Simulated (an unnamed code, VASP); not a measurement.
# TiO2 (amorphous TiO2) in two plane-wave programs, part 2 of 2

One calculation is typed for both programs; each brings its own data sets. How far apart do they land? The cell is taken from a series of runs on this material, whose earlier steps may have relaxed, scaled, displaced or heated it; both programs get it as it stands.

VASP 6.6.1 and the unnamed code.

So far: The structure; the unnamed code: single point, LDA.

### Step 3. VASP: single point, LDA

Level of this step: LDA, spin-polarised from a ferromagnetic start; plane waves and PAW (Ti_sv, O) (VASP).

The same cell, functional (in two slightly different forms), mesh and smearing now go to VASP, with its own data sets.

Lines of VASP's logs that name or quote its potential files are left out.

Input file INCAR:

```
SYSTEM = TiO2
PREC = Accurate
ENCUT = 600
EDIFF = 1E-06
NELM = 200
ISMEAR = -1
SIGMA = 0.01
LREAL = Auto
ALGO = Normal
GGA = PW92
NELECT = 671
NBANDS = 400
ISPIN = 2
MAGMOM = -0 -0 -0 0 0 -0 -0.01 -0 -0 -0.04 -0 -0 -0 -0 -0.01 0 -0 -0 -0 0 -0 -0 -0 -0 -0 0 -0 -0 0 0 0.01 0 0 0 0.05 0 0 0.3 -0 -0 -0 0 -0 0.02 0 0 0 0 0 0.03 0 -0 -0 0.02 0 0 0 0 0 0.01 0 0 0 0.01 -0 0 0 0 0 -0 -0 0 0 0.45 0 0 -0 0 0 0 0 0 0 -0
LASPH = .TRUE.
LMAXMIX = 4
LORBIT = 11
LWAVE = .FALSE.
LCHARG = .FALSE.
ISIF = 2
GGA_COMPAT = .FALSE.
NCORE = 2
```

Input file POSCAR:

```
TiO2
1.0
   10.4577200000      0.0000000000      0.0000000000
    0.0000000000     10.4577200000      0.0000000000
    0.0000000000      0.0000000000     10.4577200000
Ti O
28 56
Direct
    0.1770700000      0.8848800000      0.3826100000
    0.3741700000      0.2031800000      0.5598100000
    0.3527900000      0.1052500000      0.2203700000
    0.6520100000      0.8828200000      0.9144200000
    0.8173000000      0.2619500000      0.2462300000
    0.0505800000      0.6862600000      0.7093900000
    0.1422800000      0.6390000000      0.1556300000
    0.0632400000      0.1336800000      0.5326200000
    0.8700000000      0.4169400000      0.8416900000
    0.2301700000      0.3529800000      0.3398600000
    0.1216300000      0.8988800000      0.9643100000
    0.3609100000      0.4368400000      0.9350300000
    0.2646600000      0.5177100000      0.6216200000
    0.0970200000      0.2504000000      0.0446200000
    0.4504700000      0.6337600000      0.3742900000
    0.8716000000      0.6840800000      0.9491400000
    0.5863700000      0.1968400000      0.8403800000
    0.5441900000      0.9670700000      0.4171900000
    0.9415800000      0.4182600000      0.5113600000
    0.6403800000      0.4254400000      0.0145800000
    0.2972900000      0.1231600000      0.8934600000
    0.3975400000      0.6952800000      0.0465700000
    0.8806400000      0.7367700000      0.4516500000
    0.8631700000      0.9323000000      0.1709700000
    0.7579900000      0.0411600000      0.6326900000
    0.6427400000      0.7123900000      0.6837400000
    0.3197900000      0.8433600000      0.6921200000
    0.6444800000      0.4208500000      0.5166900000
    0.7027600000      0.0067900000      0.4744400000
    0.7429200000      0.7503800000      0.5464000000
    0.9627300000      0.2855600000      0.1654300000
    0.9933200000      0.3377600000      0.9191400000
    0.3703900000      0.0910000000      0.0391200000
    0.6266700000      0.0576500000      0.9286800000
    0.5833700000      0.5235000000      0.3935400000
    0.5111800000      0.0581900000      0.2740700000
    0.0853300000      0.5302500000      0.6170000000
    0.1459100000      0.4864700000      0.2478400000
    0.0630900000      0.0103400000      0.4117900000
    0.7147400000      0.7149900000      0.8446700000
    0.2237200000      0.7010900000      0.7297600000
    0.4183400000      0.1727200000      0.7703300000
    0.9339700000      0.5886100000      0.8079400000
    0.3334800000      0.2029300000      0.3801400000
    0.2749400000      0.9628200000      0.2653300000
    0.1267600000      0.7425200000      0.2971500000
    0.4804100000      0.7836900000      0.6978500000
    0.2569900000      0.9492400000      0.8286600000
    0.4485400000      0.0474100000      0.5372100000
    0.9910200000      0.6513500000      0.0778000000
    0.0127800000      0.8020600000      0.8645000000
    0.7949000000      0.3407100000      0.4190700000
    0.8685700000      0.3901500000      0.6624000000
    0.2757800000      0.3747800000      0.5275400000
    0.9045600000      0.5685600000      0.4342800000
    0.1205400000      0.0957700000      0.9666000000
    0.8064900000      0.0900600000      0.2184200000
    0.2445100000      0.2980400000      0.9432500000
    0.2274900000      0.7850300000      0.0407500000
    0.5197900000      0.3139300000      0.5480600000
    0.3469600000      0.6209900000      0.5113000000
    0.0026500000      0.7772800000      0.5731700000
    0.7905600000      0.5262300000      0.9814900000
    0.3944600000      0.6905300000      0.2118900000
    0.2142200000      0.2416800000      0.1872600000
    0.5011300000      0.3200100000      0.9578400000
    0.5060500000      0.8164300000      0.9771900000
    0.2104200000      0.1446000000      0.6171100000
    0.6382800000      0.5425400000      0.6457700000
    0.9273700000      0.0915600000      0.6276900000
    0.2606600000      0.8715200000      0.5348500000
    0.6740700000      0.1763200000      0.6925100000
    0.5052700000      0.5500800000      0.0034100000
    0.3549100000      0.4660500000      0.3071800000
    0.2662000000      0.5567300000      0.0260500000
    0.8584900000      0.8275800000      0.3040000000
    0.7860100000      0.8451700000      0.0302500000
    0.6993300000      0.9148800000      0.7370800000
    0.6937200000      0.3454400000      0.1565600000
    0.3481700000      0.4751500000      0.7710200000
    0.0190200000      0.9309000000      0.1039100000
    0.5143200000      0.7953300000      0.4060600000
    0.7163000000      0.3295600000      0.8799700000
    0.0563300000      0.2962200000      0.4488400000
```

Input file KPOINTS:

```
Automatic mesh
0
Gamma
1 1 1
0 0 0
```

Potentials, in the order of the species: Ti_sv and O (LDA family, release 64).

Run with:

```bash
$ mpirun -np 8 vasp_gam
```

Numbers of over 12 decimals in the logs are rounded to 6 here.

What it wrote:

```text
[banner, memory and clock lines left out]
running    8 mpi-ranks, on    1 nodes
[...]
|                                                                             |
|               ----> ADVICE to this user running VASP <----                  |
|                                                                             |
|     You enforced a specific xc type in the INCAR file but a different       |
|     [... a line on the potential file left out ...]
|     I HOPE YOU KNOW WHAT YOU ARE DOING!                                     |
|                                                                             |

 LDA part: xc-table for (Slater(with rela. corr.)+PW92), standard interpolation
 POSCAR, INCAR and KPOINTS ok, starting setup
[...]
entering main loop
       N       E                     dE             d eps       ncg     rms          rms(c)
DAV:   1     0.138925537632E+05    0.13893E+05   -0.39931E+05  1600   0.226E+03
DAV:   2     0.252795435578E+04   -0.11365E+05   -0.10948E+05  1600   0.687E+02
DAV:   3    -0.618467862284E+03   -0.31464E+04   -0.29857E+04  2000   0.299E+02
DAV:   4    -0.100152767097E+04   -0.38306E+03   -0.38151E+03  2224   0.113E+02
DAV:   5    -0.103393465012E+04   -0.32407E+02   -0.32383E+02  2528   0.276E+01BRMIX: very serious problems
 the old and the new charge density differ
 old charge density:   672.00000 new  671.00000
    0.127E+02
DAV:   6    -0.820885195209E+03    0.21305E+03   -0.17799E+03  2312   0.107E+02    0.557E+01
DAV:   7    -0.812377439674E+03    0.85078E+01   -0.39638E+02  2304   0.419E+01    0.329E+01
DAV:   8    -0.809529749412E+03    0.28477E+01   -0.60855E+01  2280   0.216E+01    0.133E+01
DAV:   9    -0.807968421269E+03    0.15613E+01   -0.18785E+01  2312   0.113E+01    0.512E+00
[...]
DAV:  19    -0.807945526821E+03   -0.37316E-05   -0.19024E-05  2152   0.124E-02    0.940E-03
DAV:  20    -0.807945528252E+03   -0.14311E-05   -0.71219E-06  1856   0.774E-03    0.530E-03
DAV:  21    -0.807945528391E+03   -0.13901E-06   -0.25266E-06  1264   0.455E-03
   1 F= -.80794553E+03 E0= -.80794553E+03  d E =-.923007E-15  mag=     1.0000
```

OUTCAR, selected parts (step 3):

```text
  FREE ENERGIE OF THE ION-ELECTRON SYSTEM (eV)
  ---------------------------------------------------
  free  energy   TOTEN  =      -807.9455283912 eV

  energy  without entropy=     -807.9455283912  energy(sigma->0) =     -807.94552839

 magnetization (x)
# of ion       s       p       d       tot
------------------------------------------
    1        0.000  -0.000  -0.000  -0.000
    2       -0.000  -0.000  -0.002  -0.002
    3       -0.000  -0.000  -0.001  -0.001
    4       -0.000  -0.000   0.000   0.000
    5       -0.000   0.000   0.000   0.000
    6       -0.000   0.000  -0.000  -0.000
    7       -0.001   0.001  -0.010  -0.010
    8       -0.000   0.000  -0.000  -0.000
    9       -0.000   0.000  -0.000  -0.000
   10       -0.002  -0.002  -0.057  -0.061
   11       -0.000  -0.000   0.000  -0.000
   12       -0.000   0.000  -0.000  -0.000
   13       -0.000   0.000  -0.000  -0.000
[...]
--------------------------------------------------
tot          0.010   0.901  -0.087   0.824
```

The magnetic state follows from one typed start and may not be the lowest. The cell is charged against a uniform background.

The run ends at a pressure of -5.50 GPa, with forces up to 0.21 eV/Å.

### Step 4. Side by side

Known differences besides the potentials themselves: VASP starts from the moments at which the unnamed code ended; the cutoff is 420 eV in the unnamed code and 600 eV in VASP (PREC = Accurate, projectors in real space); VASP's log shows a relativistic correction to its local exchange, the unnamed code's none; site moments are counted in spheres of each program's own size. Total energies have different zeros and are not compared.

The two programs side by side:

```csv
quantity,unnamed code,VASP,difference
gap on the k mesh (eV),0.734,0.733,+0.001
total moment (μB),1.00,1.00,0.00
moment on O74 (μB),0.45,0.45,0.00
moment on O38 (μB),0.30,0.29,+0.01
moment on Ti10 (μB),-0.04,-0.06,+0.02
```

Forces on 8 of the 84 atoms, those with the largest forces and the largest differences (eV/Å; atoms numbered as in POSCAR):

```
atom         unnamed x, y, z            VASP x, y, z
 Ti3   -0.001, -0.001, 0.001   -0.008, 0.156, -0.071
 Ti5   0.006, -0.001, -0.007    -0.070, 0.015, 0.148
Ti10    0.006, -0.022, 0.020   -0.126, -0.104, 0.065
Ti21  -0.005, -0.010, -0.020   -0.107, 0.008, -0.185
Ti22  -0.005, -0.013, -0.007  -0.034, -0.001, -0.176
Ti28   -0.009, -0.027, 0.001    0.186, -0.062, 0.013
 O32    0.006, -0.003, 0.005    0.137, -0.082, 0.075
 O33    0.008, -0.003, 0.009    0.105, -0.049, 0.144
```

The forces differ by 59 meV/Å r.m.s., where the r.m.s. force is 0.007 eV/Å in the unnamed code and 0.061 eV/Å in VASP: the atoms lie near their places of rest in the unnamed code, so a percentage would say little (all taken over all components). A gap on the mesh is an upper bound, since the band edges may lie between its points. The cell carries a charge of +1 e against a uniform background, so its pressure also hangs on how the neutralising background is counted, and in a defect's cell a gap may be the spacing between its levels.

### Step 5. Results

| Item | Value |
| --- | --- |
| r.m.s. force difference (single point, LDA) | 59 meV/Å |

In words: The r.m.s. force difference is 59 meV/Å (single point, LDA), beyond the 12 meV/Å picked in this series as the mark of a large difference. What causes the difference of the single point, LDA pair stays open here. How closely two codes agree says nothing of how well the functional describes the real material.

[Lines on the potential files, build, host, timing and source positions are cut from VASP's logs without a mark.]

[Logs are printed without paths, hosts, clocks, repeated set-up lines and the standing remarks that a program may print on its own settings, such as how far it seeks lower states.]

[Hosts, paths, dates, database ids (printed as entryN), source tags and the programs' standing remarks are cut or masked in the printed files.]

[VASP runs that did not converge can be left out without a line of their own.]
